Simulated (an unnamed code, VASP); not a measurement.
# SiTe2 in two plane-wave programs

Aim: how closely do two programs agree when they are given the same cell, functional and k mesh? The cell is generated by rule, not measured, and may not be a known phase. The cell is taken from a series of runs on this material, whose earlier steps may have relaxed, scaled, displaced or heated it; both programs get it as it stands.

Calculated with the unnamed code; plane waves, with VASP 6.6.1 beside it; r2SCAN.

The structure was built from a prototype and need not be the compound's stable phase.

## 1. The structure

The structure is orthorhombic, space group Amm2 (No. 38). The conventional cell has a = 4.022 Å, b = 9.169 Å, c = 9.169 Å, α = 90.00°, β = 90.00°, γ = 90.00°. Nearest to Si lie 6 Te at 2.69 to 2.77 Å. Si has 6 Te at 2.70 to 2.84 Å nearest. Nearest to Te lie 3 Si at 2.71 to 2.77 Å. Nearest to Te lie 3 Si at 2.69 to 2.84 Å. Nearest to Te lie 3 Si at 2.70 to 2.73 Å. Farther neighbours and most contacts between anions are not listed.

## 2. VASP: single point, r2SCAN, pair 1

A single point takes one fixed geometry, so differences don't come from the geometry; what else differs is listed under the comparison.

Lines of VASP's logs that name or quote its potential files are left out.

INCAR reads:

```
SYSTEM = SiTe2
PREC = Accurate
ENCUT = 550
EDIFF = 1E-06
NELM = 120
ISMEAR = 1
SIGMA = 0.2
LREAL = .FALSE.
ALGO = Normal
METAGGA = R2SCAN
LASPH = .TRUE.
NBANDS = 22
LORBIT = 11
LWAVE = .FALSE.
LCHARG = .FALSE.
ISIF = 2
GGA_COMPAT = .FALSE.
LMIXTAU = .TRUE.
KPAR = 2
```

POSCAR reads:

```
SiTe2
1.0
    6.4836180842      0.0000000000      0.0000000000
    0.0000000000      6.4836180842      0.0000000000
    0.0000000000      0.0000000000      4.0218749053
Si Te
2 4
Direct
    0.9956023931      0.0043976069      0.0000000000
    0.4912751581      0.5087248419      0.5000000000
    0.3048412568      0.2991728832      0.0000000000
    0.7008271168      0.6951587432      0.0000000000
    0.8006170210      0.1993829790      0.5000000000
    0.1966028810      0.8033971190      0.5000000000
```

KPOINTS reads:

```
Automatic mesh
0
Gamma
6 6 12
0 0 0
```

Potentials, in the order of the species: Si and Te (PBE family, release 64).

Started as:

```bash
$ mpirun -np 2 vasp_std
```

Numbers of over 12 decimals in the logs are rounded to 6 here.

The log of the run:

```text
[banner, memory and clock lines left out]
running    2 mpi-ranks, on    1 nodes
 distrk:  each k-point on    1 cores,    2 groups
 distr:  one band on    1 cores,    1 groups

 POSCAR found type information on POSCAR SiTe
 POSCAR found :  2 types and       6 ions
|                                                                             |
|               ----> ADVICE to this user running VASP <----                  |
|                                                                             |
|     You enforced a specific xc type in the INCAR file but a different       |
|     [... a line on the potential file left out ...]
|     I HOPE YOU KNOW WHAT YOU ARE DOING!                                     |
|                                                                             |

 LDA part: xc-table for (None), standard interpolation
 POSCAR, INCAR and KPOINTS ok, starting setup
 FFT: planning ... GRIDC
 FFT: planning ... GRID_SOFT
 FFT: planning ... GRID
 WAVECAR not read
 entering main loop
       N       E                     dE             d eps       ncg     rms          rms(c)
DAV:   1     0.419591491030E+02    0.41959E+02   -0.12586E+04  4004   0.126E+03
DAV:   2    -0.111793521935E+03   -0.15375E+03   -0.14649E+03  5186   0.179E+02
DAV:   3    -0.122380249628E+03   -0.10587E+02   -0.10203E+02  4972   0.491E+01
DAV:   4    -0.122623146428E+03   -0.24290E+00   -0.24134E+00  4944   0.859E+00
DAV:   5    -0.122630258039E+03   -0.71116E-02   -0.71087E-02  5338   0.153E+00    0.110E+01
DAV:   6    -0.119012649791E+03    0.36176E+01   -0.31516E-01  4412   0.447E+00    0.785E+00
DAV:   7    -0.115503388394E+03    0.35093E+01   -0.19674E+00  4772   0.719E+00    0.414E+00
DAV:   8    -0.117100380306E+03   -0.15970E+01   -0.40906E-01  4388   0.434E+00    0.839E-01
DAV:   9    -0.117481139594E+03   -0.38076E+00   -0.13681E-01  4760   0.250E+00    0.706E-01
DAV:  10    -0.117567954132E+03   -0.86815E-01   -0.81267E-02  4274   0.240E+00    0.254E-01
DAV:  11    -0.117571235895E+03   -0.32818E-02   -0.93464E-03  4418   0.715E-01    0.247E-01
DAV:  12    -0.117569149710E+03    0.20862E-02   -0.44286E-03  4616   0.502E-01    0.183E-01
DAV:  13    -0.117571814525E+03   -0.26648E-02   -0.64573E-04  4712   0.192E-01    0.109E-01
DAV:  14    -0.117575199695E+03   -0.33852E-02   -0.15973E-03  4256   0.325E-01    0.503E-02
DAV:  15    -0.117575222107E+03   -0.22411E-04   -0.58452E-05  5056   0.471E-02    0.409E-02
DAV:  16    -0.117575260089E+03   -0.37983E-04   -0.25682E-05  4358   0.429E-02    0.189E-02
DAV:  17    -0.117575282118E+03   -0.22028E-04   -0.10357E-05  4646   0.263E-02    0.169E-02
DAV:  18    -0.117575303243E+03   -0.21125E-04   -0.78943E-06  4286   0.267E-02    0.106E-02
DAV:  19    -0.117575304762E+03   -0.15189E-05   -0.88830E-07  2350   0.866E-03    0.636E-03
DAV:  20    -0.117575304817E+03   -0.55014E-07   -0.14784E-07  2206   0.292E-03
   1 F= -.11757530E+03 E0= -.11757533E+03  d E =0.886958E-04
```

OUTCAR, selected parts (step 2):

```text
ion  position               nearest neighbor table
   1  0.996  0.004  0.000-   5 2.69   5 2.69   6 2.73   6 2.73   3 2.77   4 2.77
   2  0.491  0.509  0.500-   6 2.70   4 2.71   3 2.71   3 2.71   4 2.71   5 2.84
   3  0.305  0.299  0.000-   2 2.71   2 2.71   1 2.77   4 3.63
   4  0.701  0.695  0.000-   2 2.71   2 2.71   1 2.77   3 3.63
   5  0.801  0.199  0.500-   1 2.69   1 2.69   2 2.84   6 3.63
   6  0.197  0.803  0.500-   2 2.70   1 2.73   1 2.73   5 3.63

  LATTYP: Found a simple tetragonal cell.
 ALAT       =     6.4836180842
 C/A-ratio  =     0.6203133579

 Subroutine GETGRP returns: Found  4 space group operations
 (whereof  4 operations were pure point group operations)

The static configuration has the point symmetry C_2v.

 Found     91 irreducible k-points:

   k-points           NKPTS =     91   k-points in BZ     NKDIM =     91   number of bands    NBANDS=     22

   dimension x,y,z NGX =    50 NGY =   50 NGZ =   32
   dimension x,y,z NGXF=   100 NGYF=  100 NGZF=   64

   ENCUT  =  550.0 eV  40.42 Ry    6.36 a.u.  12.40 12.40  7.69*2*pi/ulx,y,z

   NELECT =      32.0000    total number of electrons

 k-points in reciprocal lattice and weights: Automatic mesh
   0.00000000  0.00000000  0.00000000       0.002
   0.16666667  0.00000000  0.00000000       0.009
   0.33333333  0.00000000  0.00000000       0.009
   0.50000000  0.00000000  0.00000000       0.005
   0.16666667  0.16666667  0.00000000       0.005
  -0.16666667  0.16666667  0.00000000       0.005
   0.33333333  0.16666667  0.00000000       0.009
  -0.16666667  0.33333333  0.00000000       0.009
   0.50000000  0.16666667  0.00000000       0.009
[...]
0.50000000  0.33333333  0.50000000       0.009
   0.50000000  0.50000000  0.50000000       0.002

 average (electrostatic) potential at core
       1 -87.5301       2 -87.5295       3 -93.3295       4 -93.3295       5 -93.3266
       6 -93.3283

 E-fermi :   5.9964

 k-point     1 :       0.0000    0.0000    0.0000
  band No.  band energies     occupation
    ...
     10       2.0897      2.00000
     11       3.8863      2.00000
     12       4.5164      2.00000
     13       4.9995      2.00000
     14       5.0040      2.00000
     15       6.0706      0.41762
     16       6.0858      0.32116
     17       6.4737     -0.00379
     18       6.9274     -0.00000
     19       8.1062     -0.00000
    ...

 k-point     2 :       0.1667    0.0000    0.0000
  band No.  band energies     occupation
    ...
     11       3.6460      2.00000
     12       4.2608      2.00000
     13       5.0408      2.00000
     14       5.1527      2.00000
     15       5.8185      2.01914
     16       6.0753      0.38697
     17       6.4926     -0.00252
     18       6.6679     -0.00002
     19       8.0667     -0.00000
     20       8.3507     -0.00000
    ...

 k-point     3 :       0.3333    0.0000    0.0000
  band No.  band energies     occupation
    ...
     12       3.8373      2.00000
     13       5.1580      2.00000
     14       5.1793      2.00000
     15       5.3118      2.00001
     16       5.9724      1.20193
     17       6.4414     -0.00725
     18       6.4864     -0.00289
     19       8.0795     -0.00000
     20       8.6786     -0.00000
     21       9.0251     -0.00000
    ...

  Total        0.0877856      0.0877856      0.0204277     -0.1304246      0.0000000      0.0000000
  in kB        0.8318987      0.8318987      0.1935828     -1.2359664      0.0000000      0.0000000
  external PRESSURE =       0.6191267 kB  Pullay stress =       0.0000000 kB

  energy-cutoff  :      550.00
  volume of cell :      169.07
      direct lattice vectors                 reciprocal lattice vectors
     6.483618084  0.000000000  0.000000000     0.154234871  0.000000000  0.000000000
     0.000000000  6.483618084  0.000000000     0.000000000  0.154234871  0.000000000
     0.000000000  0.000000000  4.021874905     0.000000000  0.000000000  0.248640254

 POSITION                                       TOTAL-FORCE (eV/Angst)
 -----------------------------------------------------------------------------------
      6.45511      0.02851      0.00000        -0.010549      0.010549      0.000000
      3.18524      3.29838      2.01094        -0.016679      0.016679      0.000000
      1.97647      1.93972      0.00000         0.041659     -0.034376      0.000000
      4.54390      4.50714      0.00000         0.034376     -0.041659      0.000000
      5.19089      1.29272      2.01094        -0.011736      0.011736      0.000000
      1.27470      5.20892      2.01094        -0.037071      0.037071      0.000000
 -----------------------------------------------------------------------------------
    total drift:                                0.000034     -0.000034     -0.000000

  FREE ENERGIE OF THE ION-ELECTRON SYSTEM (eV)
  ---------------------------------------------------
  free  energy   TOTEN  =      -117.5753048166 eV

  energy  without entropy=     -117.5753935125  energy(sigma->0) =     -117.57533438

 total charge
# of ion       s       p       d       tot
------------------------------------------
    1        0.788   0.699   0.000   1.487
    2        0.788   0.699   0.000   1.487
    3        1.398   1.961   0.041   3.400
    4        1.398   1.961   0.041   3.400
    5        1.399   1.958   0.041   3.398
    6        1.396   1.969   0.041   3.406
--------------------------------------------------
tot          7.168   9.247   0.164  16.579

[... 3 further parts left out ...]
```

The run ends at a pressure of 0.06 GPa, with forces up to 0.054 eV/Å.

## 3. The unnamed code: single point, r2SCAN, pair 1

The unnamed code runs on its default PAW (the set named soft_2) files.

The same cell, functional, mesh and smearing now go to the unnamed code, which takes its cutoff from its data sets.

input.yaml reads:

```yaml
crystal:
  lattice:
    - [6.4836180842, 0.0, 0.0]
    - [0.0, 6.4836180842, 0.0]
    - [0.0, 0.0, 4.0218749053]
  atoms:
    - { symbol: Si, position: [-0.0043976069, 0.0043976069, 0.0] }
    - { symbol: Si, position: [0.4912751581, 0.5087248419, 0.5] }
    - { symbol: Te, position: [0.3048412568, 0.2991728832, 0.0] }
    - { symbol: Te, position: [0.7008271168, 0.6951587432, 0.0] }
    - { symbol: Te, position: [0.800617021, 0.199382979, 0.5] }
    - { symbol: Te, position: [0.196602881, 0.803397119, 0.5] }
kpoints:
  mp_grid: { grid: [6, 6, 12] }
hamiltonian:
  xc: r2scan
scf:
  occupations: { method: methfessel_paxton, width: 0.2 }
output:
  forces: true
  stress: true
  eigenvalues: true
```

Started as:

```bash
$ dft run input.yaml --threads 8 --pin off --max-ram 14336MiB --backend cpu --events-out ev --progress --plain --runs-dir out
```

The log of the run:

```text
Engine: dft, aarch64-unknown-linux-gnu
Pseudopotentials: kind: paw
Pseudopotential: Si, paw, valence charge 4, recommended cutoff 500 eV (meta_gga), Si.paw
Pseudopotential: Te, paw, valence charge 16, recommended cutoff 500 eV (meta_gga), Te.paw
Functional definition: r2SCAN
  parameter k0 = 0.174
  parameter k1 = 0.065
  parameter a1 = 4.9479
  exchange = r2scan_x(k0 = k0, k1 = k1, a1 = a1)
  correlation = r2scan_c
Crystal: 6 atoms, lattice volume = 169.069 Å³
Basis set: ecut = 500 eV, 4307 PW (Γ), exchange–correlation on 192×192×120 points (64 copies of the dense FFT grid, shifted against one another)
Bands: 44, of which v1, the nominal top of the filled ones, is band 36 counted from 1 (35 counted from 0)
Symmetry: 4 space group operations
Space group: Amm2 (ITA 38), of the structure as read, at distance tolerance 5.5e-5 Å
k-points: 91 of 432 (time reversal used)
Non-local potential: Si, projectors of the file, l = 0: 2, l = 1: 2, l = 2: 2
Non-local potential: Te, projectors of the file, l = 0: 2, l = 1: 2, l = 2: 2, l = 3: 2
PAW form: soft (Blöchl's): semilocal exchange-correlation on the pseudo side does not see the compensation charge
PAW frozen core: Si, regenerated for the run's functional (the file was generated under x = pbe(κ = 0.804, μ = 0.219515), c = pbe(β = 0.066725))
PAW frozen core: Te, regenerated for the run's functional (the file was generated under x = pbe(κ = 0.804, μ = 0.219515), c = pbe(β = 0.066725))
PAW one-centre angular grid: Si, 302 points (default); XC on 160 Gauss nodes
PAW one-centre angular grid: Te, 590 points (default); XC on 160 Gauss nodes
Initial density: superposition of atomic densities (neutral atoms: chi_scale 0, normalization atom), corrected by the library's trained network
Initial wavefunctions: pseudopotential atomic-orbital guess
Functional: x = r2scan, c = r2scan; τ floored in thin density (d = 2e-4 eV/Å³)
SCF iter   1: F=—  HF=-29255.772838 eV  |F-HF|=—  |Δ(HF+E_count)|=         —  Δρ=5.02e-3  dr2=8.18e-2  dr2_τ=8.10e-3  ethr=1.77e-3  ⟨swp⟩=7.1  Hψ=16888  notcnv=0
preconditioner: auto → Kerker (q_TF=auto, 2.366 Å⁻¹)  [metal: Δε(μ)=0.003 eV  Ē_g=8.740 eV  σ=0.200 eV  W_gap=0.01  n_scr=38 (ndim 8)  ℏωp=16.2 eV  f_vac=0.001  D(μ)=3.40/eV (n_scr^D=18)]
SCF iter   2: F=—  HF=-29255.811062 eV  |F-HF|=—  |Δ(HF+E_count)|=   3.82e-2  S|Δr|=    0.00e0  Δρ=3.06e-3  dr2=2.72e-2  dr2_τ=1.04e-4  ethr=1.14e-4  ⟨swp⟩=2.0  Hψ=5678  notcnv=0
SCF iter   3: F=—  HF=-29255.806532 eV  |F-HF|=—  |Δ(HF+E_count)|=   4.53e-3  S|Δr|=    0.00e0  Δρ=5.41e-4  dr2=4.94e-4  dr2_τ=1.25e-5  ethr=3.77e-5  ⟨swp⟩=2.0  Hψ=4845  notcnv=0
SCF iter   4: F=—  HF=-29255.806599 eV  |F-HF|=—  |Δ(HF+E_count)|=   6.67e-5  S|Δr|=    0.00e0  Δρ=2.34e-4  dr2=1.65e-4  dr2_τ=9.40e-7  ethr=6.86e-7  ⟨swp⟩=3.0  Hψ=8035  notcnv=0
SCF iter   5: F=—  HF=-29255.806611 eV  |F-HF|=—  |Δ(HF+E_count)|=   1.26e-5  S|Δr|=    0.00e0  Δρ=8.56e-5  dr2=3.52e-5  dr2_τ=2.06e-7  ethr=2.29e-7  ⟨swp⟩=2.2  Hψ=4701  notcnv=0
SCF iter   6: F=—  HF=-29255.806642 eV  |F-HF|=—  |Δ(HF+E_count)|=   3.11e-5  S|Δr|=    0.00e0  Δρ=3.02e-5  dr2=3.52e-6  dr2_τ=1.68e-8  ethr=4.88e-8  ⟨swp⟩=2.0  Hψ=5179  notcnv=0
SCF iter   7: F=—  HF=-29255.806643 eV  |F-HF|=—  |Δ(HF+E_count)|=   6.38e-7  S|Δr|=    0.00e0  Δρ=9.43e-6  dr2=1.77e-7  dr2_τ=2.69e-9  ethr=4.89e-9  ⟨swp⟩=2.0  Hψ=5256  notcnv=0
SCF iter   8: F=-29255.806643 eV  HF=-29255.806643 eV  |F-HF|=6.48e-9  |Δ(HF+E_count)|=   3.08e-8  S|Δr|=    0.00e0  Δρ=3.00e-6  dr2=1.87e-8  dr2_τ=4.12e-10  ethr=1.39e-10  ⟨swp⟩=11.4  Hψ=17309  notcnv=0
SCF 1 converged in 8 iterations: F = -29255.806643 eV  dr2 = 1.87e-8
  greatest PAW one-centre occupation: 0.997 electrons in one spin orbital (limit 2), on the Te atom at site 4 (counted from 0), in its partial waves of l = 2
SCF converged after 8 iterations
Stability not checked: this state was not tested for a lower state beside it, because cold or Methfessel-Paxton smearing, or corrected tetrahedra, fill the levels in a way that the test cannot read (fill_not_monotonic; see scf.lower_state_search)
Free energy (F): -29255.806643 eV
Harris-Foulkes:  -29255.806643 eV  (|F-HF|=6.48e-9)
Internal energy: -29255.806706 eV  (E = F + TS)
E sigma→0 (E₀):  -29255.806659 eV
Entropy (-TS):   0.000063 eV (0.010 meV/atom)
Fermi energy:    8.346108 eV
--- Per-component energies (eV) ---
  E_band       = -1083.809001
  E_kinetic    = 801.037028
  E_local      = -5257.764442  (includes V_loc(G=0)·N_el)
  E_nonlocal   = -1193.879297
  E_hartree    = 3325.559038
  E_xc         = -562.346196
  E_vxc        = -544.850359  (∫ρ·V_xc dr)
  E_paw        = -19784.261901  (= ΣΔE_a)
  E_vpaw       = -1570.815659  (= ΣTr[D̂ρ^β])
  E_aug_tail   = -0.000147  (compensation charges beyond the density's cutoff)
  E_vtau       = 31.346121  (kinetic-family band-sum trace: ∫τ·v_τ [+ j·A + Jᵃ·Aᵃ] dr)
  E_ewald      = -6585.137344
  E_core_change = 0.986556  (= ΣΔE_core)
  E_smearing   = 0.000063  (= −TS)
  E_closure    = 0.000000  (closes the sum)
  Σ components = -29255.806643   (vs F -29255.806643, Δ=0.00e0)
--- Forces (eV/Å), atoms counted from 1 ---
  atom   1  Si    -0.01272333     0.01272333     0.00000000
  atom   2  Si    -0.01959342     0.01959342     0.00000000
  atom   3  Te     0.04543436    -0.03086056     0.00000000
  atom   4  Te     0.03086056    -0.04543436     0.00000000
  atom   5  Te    -0.00568140     0.00568140     0.00000000
  atom   6  Te    -0.03831109     0.03831109     0.00000000
  max |Σ_I F_I| component: 1.43e-5 eV/Å
--- Stress (GPa, compression-positive) ---
        0.059334      -0.123446       0.000000
       -0.123446       0.059334       0.000000
        0.000000       0.000000      -0.020325
  P = ⅓ Tr σ = 0.0328 GPa (0.328 kbar)
--- Band table (eV; the first three rows and the last of 91) ---
  k-point 0: bands = [... 32 lower, 7.3495, 7.3541, 8.4188, 8.4340, 8.8269, 9.2739, 10.4596, 10.4598, ... 4 higher]
  k-point 1: bands = [... 32 lower, 6.8353, 7.7243, 8.4879, 8.4937, 9.1704, 9.2380, 10.7748, 10.7790, ... 4 higher]
  k-point 2: bands = [... 32 lower, 5.9251, 8.3035, 8.3209, 8.4299, 8.8567, 10.1897, 11.0996, 11.3787, ... 4 higher]
  k-point 90: bands = [... 32 lower, 7.1814, 7.1917, 7.6243, 7.6251, 8.2119, 8.2232, 11.8347, 11.8475, ... 4 higher]
```

The job ended after 25 s (8 threads of Arm Neoverse N1, shared host; peak memory 1.2 GiB).

The column dr2 measures how far the density is from self-consistency, as an energy; F and HF (Harris–Foulkes) agree once it is small.

The run ends at a pressure of 0.03 GPa, with forces up to 0.055 eV/Å.

## 4. Side by side

Known differences besides the potentials themselves: VASP keeps PBE cores, the unnamed code makes them for the functional; the data sets hold 72 valence electrons in the unnamed code (on its default PAW (the set named soft_2) files) and 32 in VASP; the cutoff is 500 eV in the unnamed code and 550 eV in VASP. Total energies have different zeros and are not compared.

Compared:

| quantity | unnamed code | VASP | difference |
| --- | --- | --- | --- |
| pressure (GPa) | 0.03 | 0.06 | -0.03 |

Forces (eV/Å; atoms numbered as in POSCAR):

| atom | unnamed code x, y, z | VASP x, y, z |
| --- | --- | --- |
| Si1 | -0.013, 0.013, 0.000 | -0.011, 0.011, 0.000 |
| Si2 | -0.020, 0.020, 0.000 | -0.017, 0.017, 0.000 |
| Te3 | 0.045, -0.031, 0.000 | 0.042, -0.034, 0.000 |
| Te4 | 0.031, -0.045, 0.000 | 0.034, -0.042, 0.000 |
| Te5 | -0.006, 0.006, 0.000 | -0.012, 0.012, 0.000 |
| Te6 | -0.038, 0.038, 0.000 | -0.037, 0.037, 0.000 |

The forces differ by 2.9 meV/Å r.m.s., which is 12.7 % of the r.m.s. force of 0.023 eV/Å (both taken over all components).

(Part 1 of 2 ends here.)

[Lines on the potential files, build, host, timing and source positions are cut from VASP's logs without a mark.]

[Logs are printed without paths, hosts, clocks, repeated set-up lines and the standing remarks that a program may print on its own settings, such as how far it seeks lower states.]

[Hosts, paths, dates, database ids (printed as entryN), source tags and the programs' standing remarks are cut or masked in the printed files.]

[VASP runs that did not converge can be left out without a line of their own.]
